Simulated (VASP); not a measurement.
Method: PBE GGA, VASP's PBE PAW potentials (set 64) (plane waves; VASP).

A VASP calculation is set up with these files.

KPOINTS:
```
Automatic mesh
0
Gamma
7 7 7
0 0 0
```

**POSCAR**
```
SiRu
1
    4.7486230000     0.0000000000     0.0000000000
    0.0000000000     4.7486230000     0.0000000000
    0.0000000000     0.0000000000     4.7486230000
Si Ru
4 4
Direct
  0.1624200000   0.3375800000   0.6624200000
  0.3375800000   0.6624200000   0.1624200000
  0.6624200000   0.1624200000   0.3375800000
  0.8375800000   0.8375800000   0.8375800000
  0.8705900000   0.6294100000   0.3705900000
  0.6294100000   0.3705900000   0.8705900000
  0.3705900000   0.8705900000   0.6294100000
  0.1294100000   0.1294100000   0.1294100000
```

INCAR:
```
SYSTEM = SiRu
PREC = Accurate
ENCUT = 270
EDIFF = 1E-6
NELM = 100
ALGO = Normal
LREAL = .FALSE.
LASPH = .TRUE.
ISMEAR = -1
SIGMA = 0.05
GGA = PE
LMAXMIX = 4
LWAVE = .FALSE.
LCHARG = .FALSE.
ISIF = 2
```

POTCAR, in this order: Si Ru_pv (PBE.64 set). Program: vasp_std.

The run wrote:

File OSZICAR:
```
       N       E                     dE             d eps       ncg     rms          rms(c)
DAV:   1     0.472140639493E+03    0.47214E+03   -0.29351E+04  2480   0.104E+03
DAV:   2    -0.413000365124E+02   -0.51344E+03   -0.50006E+03  2309   0.361E+02
DAV:   3    -0.662064194541E+02   -0.24906E+02   -0.24408E+02  2500   0.729E+01
DAV:   4    -0.666515157444E+02   -0.44510E+00   -0.44394E+00  2464   0.909E+00
DAV:   5    -0.666610754379E+02   -0.95597E-02   -0.95559E-02  2632   0.129E+00    0.302E+01
DAV:   6    -0.641795368862E+02    0.24815E+01   -0.21841E+01  2346   0.261E+01    0.722E+00
DAV:   7    -0.637278435318E+02    0.45169E+00   -0.31860E+00  2335   0.963E+00    0.706E+00
DAV:   8    -0.636192122548E+02    0.10863E+00   -0.41382E-01  2280   0.349E+00    0.764E-01
DAV:   9    -0.636178693306E+02    0.13429E-02   -0.17161E-02  2593   0.621E-01    0.479E-01
DAV:  10    -0.636173094841E+02    0.55985E-03   -0.27128E-03  2376   0.328E-01    0.117E-01
DAV:  11    -0.636172808619E+02    0.28622E-04   -0.27703E-04  2399   0.895E-02    0.524E-02
DAV:  12    -0.636172794944E+02    0.13675E-05   -0.16514E-05  2224   0.218E-02    0.112E-02
DAV:  13    -0.636172763868E+02    0.31075E-05   -0.24865E-06  1535   0.900E-03    0.385E-03
DAV:  14    -0.636172759868E+02    0.40008E-06   -0.30223E-07  1221   0.280E-03
   1 F= -.63617276E+02 E0= -.63612059E+02  d E =-.104341E-01
```

**OUTCAR**
```
------------------------ aborting loop because EDIFF is reached ----------------------------------------
  FORCE on cell =-STRESS in cart. coord.  units (eV):
  Direction    XX          YY          ZZ          XY          YZ          ZX
  --------------------------------------------------------------------------------------
  Total       -1.7330143     -1.7330143     -1.7330143      0.0000000     -0.0000000     -0.0000000
  in kB      -25.9304259    -25.9304259    -25.9304259      0.0000000     -0.0000000     -0.0000000
  external PRESSURE =     -25.9304259 kB  Pullay stress =       0.0000000 kB
  volume of cell :      107.08
      direct lattice vectors                 reciprocal lattice vectors
     4.748623000  0.000000000  0.000000000     0.210587364  0.000000000  0.000000000
     0.000000000  4.748623000  0.000000000     0.000000000  0.210587364  0.000000000
     0.000000000  0.000000000  4.748623000     0.000000000  0.000000000  0.210587364
 POSITION                                       TOTAL-FORCE (eV/Angst)
 -----------------------------------------------------------------------------------
      0.77127      1.60304      3.14558         0.010181     -0.010181      0.010181
      1.60304      3.14558      0.77127        -0.010181      0.010181      0.010181
      3.14558      0.77127      1.60304         0.010181      0.010181     -0.010181
      3.97735      3.97735      3.97735        -0.010181     -0.010181     -0.010181
      4.13410      2.98883      1.75979         0.036798     -0.036798      0.036798
      2.98883      1.75979      4.13410        -0.036798      0.036798      0.036798
      1.75979      4.13410      2.98883         0.036798      0.036798     -0.036798
      0.61452      0.61452      0.61452        -0.036798     -0.036798     -0.036798
 -----------------------------------------------------------------------------------
    total drift:                                0.000002      0.000002     -0.000000
  FREE ENERGIE OF THE ION-ELECTRON SYSTEM (eV)
  ---------------------------------------------------
  free  energy   TOTEN  =       -63.6172759868 eV

  energy  without entropy=      -63.6068419061  energy(sigma->0) =      -63.61205895
```
(Selected blocks of OUTCAR.)

At this cut-off the stress carries a Pulay error, which pulls relaxed volumes low.

The structure comes from a computed database's SiRu entry; how it stands against other phases isn't given here. The cell was not relaxed at this level. The run is one of a series of settings (ENCUT = 270 against the base run), some of them coarse on purpose.
